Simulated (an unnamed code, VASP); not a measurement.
# WS2: VASP beside the unnamed code, part 2 of 3

Aim: how closely do two programs agree when they are given the same cell, functional and k mesh? The cell is taken from a series of runs on this material, whose earlier steps may have relaxed, scaled, displaced or heated it; both programs get it as it stands.

VASP 6.6.1 and the unnamed code.

So far: Starting point; VASP: zone-centre phonons, PBEsol, pair 1.

## Step 3: unnamed code: zone-centre phonons, PBEsol, pair 1

Level of this step: the unnamed code beside VASP: Kohn-Sham DFT, plane waves, PBEsol (unnamed code).

The unnamed code runs on its PAW soft_1 files.

The same cell, functional and mesh now go to the unnamed code, which takes its cutoff from its data sets.

File input.yaml:

```yaml
crystal:
  lattice:
    - [3.2402221064, 0.0, 0.0]
    - [-1.6201110532, 2.7243831631, 0.0]
    - [0.0, 0.0, 30.0]
  atoms:
    - { symbol: W, position: [0.3321088567, 0.6642177132, 0.3333333333] }
    - { symbol: S, position: [0.667278905, 0.3345578099, 0.3849914168] }
    - { symbol: S, position: [0.667278905, 0.3345578099, 0.2816752498] }
  periodic: [true, true, false]
kpoints:
  mp_grid: { grid: [12, 12, 1] }
hamiltonian:
  xc: pbesol
  pseudopotentials: { kind: paw, paw: { folder: soft_1 }, xc_functional: pbe }
scf:
  occupations: { method: fixed }
output:
  eigenvalues: true
phonons:
  method: dfpt
```

On the command line:

```
$ dft run input.yaml --threads 4 --pin off --max-ram 16384MiB --backend cpu --events-out ev --progress --plain --runs-dir out
```

Numbers of over 12 decimals in the logs are rounded to 6 here.

Log:

```text
zone centre: on kpoints.mp_grid the ground state, and the responses unless they are solved on pairs of k-points, stand on 43 of the mesh's 144 k-points, reduced under 2 symmetry operations, with k and −k counted as one. Each operation leaves every solved displacement unchanged or reverses it
Engine: dft, aarch64-unknown-linux-gnu
Pseudopotentials: kind: paw
Pseudopotential: W, paw, valence charge 14, recommended cutoff 420 eV (normal), soft_1/W.paw
Pseudopotential: S, paw, valence charge 6, recommended cutoff 420 eV (normal), soft_1/S.paw
Functional definition: PBEsol
  exchange = pbesol_x
  correlation = pbesol_c
Crystal: 3 atoms, lattice volume = 264.828 Å³
Basis set: ecut = 420 eV, 5213 PW (Γ), exchange–correlation on 48×48×432 points (8 copies of the dense FFT grid, shifted against one another)
Bands: 17, of which v1, the nominal top of the filled ones, is band 13 counted from 1 (12 counted from 0)
Symmetry: 4 space group operations
k-points: 43 of 144 (irreducible under 2 space group operations, time reversal used)
Non-local potential: W, projectors of the file, l = 0: 3, l = 1: 2, l = 2: 2, l = 3: 1
Non-local potential: S, projectors of the file, l = 0: 2, l = 1: 2, l = 2: 1
PAW form: soft (Blöchl's): semilocal exchange-correlation on the pseudo side does not see the compensation charge
PAW frozen core: W, regenerated for the run's functional, and the local potential with it (the file was generated under x = pbe(κ = 0.804, μ = 0.219515), c = pbe(β = 0.066725))
PAW frozen core: S, regenerated for the run's functional, and the local potential with it (the file was generated under x = pbe(κ = 0.804, μ = 0.219515), c = pbe(β = 0.066725))
PAW one-centre angular grid: W, 590 points (default); XC on 64 Gauss nodes
PAW one-centre angular grid: S, 110 points (default); XC on 64 Gauss nodes
Initial density: superposition of atomic densities (neutral atoms: chi_scale 0, normalization atom)
Initial wavefunctions: pseudopotential atomic-orbital guess
Functional: x = pbesol(κ = 0.804, μ = 0.123457), c = pbesol(β = 0.046)
SCF iter   1: F=—  HF=-12030.460408 eV  |F-HF|=—  |Δ(HF+E_count)|=         —  Δρ=2.05e-2  dr2=1.26e0  ethr=3.10e-3  ⟨swp⟩=7.9  Hψ=5319  notcnv=0  defer=66
preconditioner: auto → none  [insulator: Δε(μ)=1.505 eV  Ē_g=9.025 eV  n_scr=16 (ndim 8)  ℏωp=9.7 eV  f_vac=0.761  ε∞_Penn≈2.2]
SCF iter   2: F=—  HF=-12030.068676 eV  |F-HF|=—  |Δ(HF+E_count)|=   3.92e-1  Δρ=8.49e-3  dr2=1.42e-1  ethr=3.10e-3  ⟨swp⟩=4.1  Hψ=2202  notcnv=0  defer=82
SCF iter   3: F=—  HF=-12030.065523 eV  |F-HF|=—  |Δ(HF+E_count)|=   3.15e-3  Δρ=5.59e-3  dr2=1.79e-1  ethr=5.46e-4  ⟨swp⟩=4.2  Hψ=1711  notcnv=0  defer=85
SCF iter   4: F=—  HF=-12030.042444 eV  |F-HF|=—  |Δ(HF+E_count)|=   2.31e-2  Δρ=2.98e-3  dr2=4.12e-2  ethr=5.46e-4  ⟨swp⟩=4.0  Hψ=1525  notcnv=0  defer=84
SCF iter   5: F=—  HF=-12030.036216 eV  |F-HF|=—  |Δ(HF+E_count)|=   6.23e-3  Δρ=1.00e-3  dr2=4.95e-3  ethr=1.59e-4  ⟨swp⟩=2.8  Hψ=1178  notcnv=0  defer=85
SCF iter   6: F=—  HF=-12030.035607 eV  |F-HF|=—  |Δ(HF+E_count)|=   6.08e-4  Δρ=1.29e-4  dr2=2.44e-5  ethr=1.90e-5  ⟨swp⟩=4.0  Hψ=1575  notcnv=0  defer=86
SCF iter   7: F=—  HF=-12030.035637 eV  |F-HF|=—  |Δ(HF+E_count)|=   2.97e-5  Δρ=5.16e-5  dr2=8.04e-6  ethr=9.38e-8  ⟨swp⟩=4.1  Hψ=1933  notcnv=0  defer=86
SCF iter   8: F=—  HF=-12030.035638 eV  |F-HF|=—  |Δ(HF+E_count)|=   6.07e-7  Δρ=1.21e-5  dr2=7.94e-7  ethr=3.09e-8  ⟨swp⟩=3.4  Hψ=1468  notcnv=0  defer=85
SCF iter   9: F=—  HF=-12030.035633 eV  |F-HF|=—  |Δ(HF+E_count)|=   4.83e-6  Δρ=5.27e-6  dr2=4.24e-8  ethr=3.05e-9  ⟨swp⟩=3.5  Hψ=1524  notcnv=0  defer=83
SCF iter  10: F=—  HF=-12030.035633 eV  |F-HF|=—  |Δ(HF+E_count)|=   1.51e-8  Δρ=9.27e-7  dr2=2.67e-9  ethr=1.63e-10  ⟨swp⟩=3.3  Hψ=1679  notcnv=0  defer=82
SCF iter  11: F=—  HF=-12030.035633 eV  |F-HF|=—  |Δ(HF+E_count)|=  7.15e-10  Δρ=3.54e-7  dr2=2.62e-10  ethr=1.03e-11  ⟨swp⟩=3.9  Hψ=1949  notcnv=0  defer=82
SCF iter  12: F=-12030.035633 eV  HF=-12030.035633 eV  |F-HF|=5.46e-12  |Δ(HF+E_count)|=  4.91e-11  Δρ=4.40e-8  dr2=3.82e-12  ethr=1.00e-12  ⟨swp⟩=21.1  Hψ=8611  notcnv=0
SCF 1 converged in 12 iterations: F = -12030.035633 eV  dr2 = 3.82e-12
  greatest PAW one-centre occupation: 0.999 electrons in one spin orbital (limit 2), on the W atom at site 0 (counted from 0), in its partial waves of l = 0
DFPT response loops at Γ: preconditioner auto → none (the input reference at scf.mixing.eps_inf says where Resta's filter doesn't serve); β = 0.50; Broyden in place of MSR1
SCF converged after 12 iterations
Free energy (F): -12030.035633 eV
Harris-Foulkes:  -12030.035633 eV  (|F-HF|=5.46e-12)
Internal energy: -12030.035633 eV  (E = F + TS)
E sigma→0 (E₀):  -12030.035633 eV
Fermi energy:    -5.733096 eV
--- Per-component energies (eV) ---
  E_band       = -624.092488
  E_kinetic    = 633.310062
  E_local      = -43664.580758  (includes V_loc(G=0)·N_el)
  E_nonlocal   = 46.758635
  E_hartree    = 21470.149209
  E_xc         = -442.062412
  E_vxc        = -396.465232  (∫ρ·V_xc dr)
  E_paw        = -9635.598878  (= ΣΔE_a)
  E_vpaw       = -183.413606  (= ΣTr[D̂ρ^β])
  E_aug_tail   = 0.000155  (compensation charges beyond the density's cutoff)
  E_ewald      = 19561.642599
  E_core_change = 0.345757  (= ΣΔE_core)
  E_smearing   = -0.000000  (= −TS)
  E_closure    = -0.000000  (closes the sum)
  Σ components = -12030.035633   (vs F -12030.035633, Δ=0.00e0)
--- Band table (eV; the first three rows and the last of 43) ---
  k-point 0: bands = [... 9 lower, -7.8027, -7.5848, -7.3771, -5.7331, -2.9956, -2.8352, -2.8317, -2.5420]
  k-point 1: bands = [... 9 lower, -8.2354, -7.7776, -7.1282, -5.7896, -2.9729, -2.9464, -2.8228, -2.7641]
  k-point 2: bands = [... 9 lower, -8.4761, -8.2238, -7.0855, -6.0492, -3.2493, -3.1829, -3.0138, -2.2365]
  k-point 42: bands = [... 9 lower, -9.2468, -9.1981, -7.6537, -6.3209, -3.4022, -2.7487, -2.2770, -0.6310]
--- Phonons (Γ-DFPT): 6 representative perturbations + reference, on 43 of 144 k-points (Σ response iterations 26) ---
  k mesh reduced under 2 symmetry operations, with k and −k counted as one. Each operation leaves every solved displacement unchanged or reverses it
  ASR residual: 6.469e-5 → 0.000e0 eV/Å²; symmetrization residual: 7.241e-6 eV/Å²
  ASR residual per site (eV/Å²): 6.47e-5 4.06e-5 4.06e-5
  Γ frequencies (cm⁻¹): 0.00 0.00 0.00 288.99 293.31 345.53 352.60 414.22 430.57
  non-analytic LO–TO correction: not included (Born effective charges unavailable; polar crystals: no LO–TO splitting at Γ)
```

Wall time 38 s (4 threads of Arm Neoverse V2, shared host); peak memory 1 GiB.

## Step 4: Comparison

Known differences besides the potentials themselves: fixed occupations in the unnamed code, narrow Gaussian smearing in VASP; the unnamed code cuts the interaction across the vacuum, VASP repeats the sheet without a dipole correction; the data sets hold 26 valence electrons in the unnamed code (on its PAW soft_1 files) and 18 in VASP; the cutoff is 420 eV in the unnamed code and 600 eV in VASP; the unnamed code makes its cores anew for this functional, VASP keeps those of its PBE data sets. Total energies have different zeros and are not compared.

Both answers:

| quantity | unnamed code | VASP | difference |
| --- | --- | --- | --- |
| optical mode 1 (cm⁻¹) | 289.0 | 290.9 | -0.65 % |
| optical mode 2 (cm⁻¹) | 293.3 | 295.2 | -0.63 % |
| optical mode 3 (cm⁻¹) | 345.5 | 347.6 | -0.59 % |
| optical mode 4 (cm⁻¹) | 352.6 | 354.7 | -0.59 % |
| optical mode 5 (cm⁻¹) | 414.2 | 418.2 | -0.95 % |
| optical mode 6 (cm⁻¹) | 430.6 | 432.6 | -0.48 % |

Modes are paired by rising frequency, not by their patterns, so a pair may set unlike modes beside each other; they are those without the splitting of longitudinal modes. Where the cell holds vacuum, a pressure given here is an average over it and none of the material.

## Step 5: VASP: zone-centre phonons, PBEsol, pair 2

Second derivatives magnify differences that forces hide, and they need a tight electronic threshold.

File INCAR:

```
SYSTEM = WS2
PREC = Accurate
ENCUT = 600
EDIFF = 1E-08
NELM = 120
ISMEAR = 0
SIGMA = 0.01
LREAL = .FALSE.
ALGO = Normal
GGA = PS
NBANDS = 15
LASPH = .TRUE.
LORBIT = 11
LWAVE = .FALSE.
LCHARG = .FALSE.
ISIF = 2
IBRION = 8
GGA_COMPAT = .FALSE.
EFERMI = MIDGAP
NELMDL = -8
KPAR = 2
```

File POSCAR:

```
WS2
1.0
    3.1458467052      0.0000000000      0.0000000000
   -1.5729233526      2.8061146579      0.0000000000
    0.0000000000      0.0000000000     30.0000000000
W S
1 2
Direct
    0.3344240733      0.6688481466      0.3333333333
    0.6661212966      0.3322425933      0.3849919612
    0.6661212966      0.3322425933      0.2816747053
```

File KPOINTS:

```
Automatic mesh
0
Gamma
12 12 1
0 0 0
```

Potentials, in the order of the species: W and S (PBE family, release 64).

On the command line:

```
$ mpirun -np 2 vasp_std
```

Log:

```text
[banner, memory and clock lines left out]
running    2 mpi-ranks, on    1 nodes
[...]
[... a notice as in an earlier step ...]

 LDA part: xc-table for (Slater+PW92), standard interpolation
 POSCAR, INCAR and KPOINTS ok, starting setup
[...]
entering main loop
       N       E                     dE             d eps       ncg     rms          rms(c)
DAV:   1     0.145521443767E+03    0.14552E+03   -0.61133E+03  1290   0.946E+02
DAV:   2    -0.701387622767E+01   -0.15254E+03   -0.14051E+03  2231   0.167E+02
DAV:   3    -0.262585873851E+02   -0.19245E+02   -0.19084E+02  1808   0.746E+01
DAV:   4    -0.266613956020E+02   -0.40281E+00   -0.40101E+00  1698   0.135E+01
[...]
DAV:  28    -0.252716262112E+02   -0.53022E-07    0.53227E-10  1422   0.577E-05    0.243E-05
DAV:  29    -0.252716262377E+02   -0.26569E-07    0.69168E-10  1149   0.404E-05    0.110E-05
DAV:  30    -0.252716262458E+02   -0.80963E-08    0.80116E-10  1331   0.241E-05
   1 F= -.25271626E+02 E0= -.25271626E+02  d E =0.000000E+00
[...]
RMM:  19    -0.936588759981E-01    0.15337E-08   -0.19478E-07  2168   0.797E-05    0.119E-07
RMM:  20    -0.936588762941E-01   -0.29599E-09   -0.19194E-07  2183   0.796E-05    0.167E-07
RMM:  21    -0.936588769199E-01   -0.62578E-09   -0.19281E-07  2067   0.795E-05    0.355E-08
 first order change of Fermi-energy  -0.23483E-01
 force on displaced ion       2 direction 2 :   0.000 -10.272   0.505
 Linear response progress:
  Degree of freedom:   6/  6
       N       E                     dE             d eps       ncg     rms          rms(c)
RMM:   1    -0.159890391191E+00   -0.15989E+00    0.17754E-02  3057   0.215E+00
RMM:   2    -0.156476759038E+00    0.34136E-02   -0.31963E-03  2108   0.426E-01    0.350E-01
RMM:   3    -0.156364581203E+00    0.11218E-03   -0.38967E-04  2191   0.125E-01    0.253E-01
RMM:   4    -0.156502786936E+00   -0.13821E-03   -0.26383E-04  2167   0.774E-02    0.448E-02
[...]
RMM:  12    -0.156500360330E+00   -0.14400E-05   -0.94107E-08  2468   0.275E-04    0.758E-05
RMM:  13    -0.156501678561E+00   -0.13182E-05   -0.78046E-08  2543   0.329E-04    0.411E-05
RMM:  14    -0.156501676346E+00    0.22147E-08   -0.84817E-08  2518   0.137E-04    0.587E-05
 first order change of Fermi-energy   0.29949E+00
 force on displaced ion       2 direction 3 :  -0.000   0.507 -18.454
 Linear response finished
```

Hardware: 2 MPI ranks of Intel Xeon 6975P-C (Granite Rapids), shared host.

From OUTCAR (step 5):

```text
  Total       -0.6391488     -2.4683962     -0.0987507      0.0000000      0.0000000      0.0000000
  in kB       -3.8667699    -14.9334870     -0.5974296      0.0000000      0.0000000      0.0000000
  external PRESSURE =      -6.4658955 kB  Pullay stress =       0.0000000 kB

 POSITION                                       TOTAL-FORCE (eV/Angst)
 -----------------------------------------------------------------------------------
      0.00000      1.87686     10.00000        -0.000000      0.002520      0.000000
      1.57292      0.93231     11.54976         0.000000     -0.001260     -0.029234
      1.57292      0.93231      8.45024         0.000000     -0.001260      0.029234
 -----------------------------------------------------------------------------------
    total drift:                                0.000000     -0.000101      0.000003

[... 1 part as in an earlier step ...]

[... 1 further part left out ...]
```

## Step 6: unnamed code: zone-centre phonons, PBEsol, pair 2

The same cell, functional and mesh now go to the unnamed code, which takes its cutoff from its data sets.

The cell is taken from a series of runs on this material, whose earlier steps may have relaxed, scaled, displaced or heated it; both programs get it as it stands.

input.yaml, the sections that differ from step 3:

```yaml
crystal:
  lattice:
    - [3.1458467052, 0.0, 0.0]
    - [-1.5729233526, 2.8061146579, 0.0]
    - [0.0, 0.0, 30.0]
  atoms:
    - { symbol: W, position: [0.3344240733, 0.6688481466, 0.3333333333] }
    - { symbol: S, position: [0.6661212967, 0.3322425933, 0.3849919613] }
    - { symbol: S, position: [0.6661212967, 0.3322425933, 0.2816747054] }
  periodic: [true, true, false]
# kpoints, hamiltonian, scf, output, phonons: as in step 3
```

On the command line:

```
$ dft run input.yaml --threads 4 --pin off --max-ram 16384MiB --backend cpu --events-out ev --progress --plain --runs-dir out
```

Log:

```text
[...]
Crystal: 3 atoms, lattice volume = 264.828 Å³
Basis set: ecut = 420 eV, 5201 PW (Γ), exchange–correlation on 48×48×432 points (8 copies of the dense FFT grid, shifted against one another)
Bands: 17, of which v1, the nominal top of the filled ones, is band 13 counted from 1 (12 counted from 0)
Symmetry: 4 space group operations
k-points: 43 of 144 (irreducible under 2 space group operations, time reversal used)
[...]
k-point 2: bands = [... 9 lower, -8.1602, -7.9265, -7.1765, -6.1443, -3.4395, -3.0081, -2.8674, -2.1357]
  k-point 42: bands = [... 9 lower, -9.3489, -9.0529, -7.5745, -6.5054, -3.3204, -2.3853, -2.3349, -0.6816]
[...]
ASR residual: 1.387e-4 → 0.000e0 eV/Å²; symmetrization residual: 5.890e-6 eV/Å²
  ASR residual per site (eV/Å²): 1.39e-4 3.10e-5 3.10e-5
  Γ frequencies (cm⁻¹): 0.00 0.00 0.00 288.36 293.91 345.26 352.93 414.17 430.55
[...]
[key lines of the parts left out:]
SCF converged after 12 iterations
Free energy (F): -12030.035170 eV
Fermi energy:    -5.733972 eV
```

Run time: 38 s. Hardware: 4 threads of Arm Neoverse V2, shared host; peak memory 1 GiB.

## Step 7: Side by side

What differs besides the data sets and the points named for the pairs above, as far as they apply: the data sets hold 26 valence electrons in the unnamed code (on its PAW soft_1 files) and 18 in VASP. Total energies have different zeros and are not compared.

The two programs side by side:

```csv
quantity,unnamed code,VASP,difference
optical mode 1 (cm⁻¹),288.4,290.2,-0.65 %
optical mode 2 (cm⁻¹),293.9,295.8,-0.64 %
optical mode 3 (cm⁻¹),345.3,347.3,-0.59 %
optical mode 4 (cm⁻¹),352.9,355.0,-0.59 %
optical mode 5 (cm⁻¹),414.2,418.1,-0.94 %
optical mode 6 (cm⁻¹),430.6,432.6,-0.48 %
```

Modes are paired by rising frequency, not by their patterns, so a pair may set unlike modes beside each other; they are those without the splitting of longitudinal modes. Where the cell holds vacuum, a pressure given here is an average over it and none of the material.

(Part 2 of 3 ends here.)

[Lines on the potential files, build, host, timing and source positions are cut from VASP's logs without a mark.]

[Logs are printed without paths, hosts, clocks, repeated set-up lines and the standing remarks that a program may print on its own settings, such as how far it seeks lower states.]

[Hosts, paths, dates, database ids (printed as entryN), source tags and the programs' standing remarks are cut or masked in the printed files.]

[VASP runs that did not converge can be left out without a line of their own.]
